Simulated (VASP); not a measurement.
A 63-atom supercell of CdTe (zinc blende) holds Cl on the Te site with a neighbouring Cd vacancy in charge state -1. It is relaxed twice, with the total moment held at 0 and at 2 μB. Level of theory: PBE GGA, VASP's PBE PAW potentials (set 64) (plane waves; VASP). Run with PREC = Normal, LREAL = Auto, ISYM = 0, NELECT = 566.0, EDIFF = 1E-5, 400 eV cut-off, 1×1×1 Γ-centred mesh, Gaussian smearing of 0.050 eV, potentials Cd Te Cl.

The cell is charged, with a uniform compensating background. The supercell is sampled at Γ alone, which is coarse: total energies, pressure and levels can be off, energies of defects by several tenths of an eV.

Q: Which spin state lies lower, and by how much?

A: The state with 0 μB lies lower, by 0.55 eV.

The cell is a supercell with a defect, built from CdTe (zinc blende).
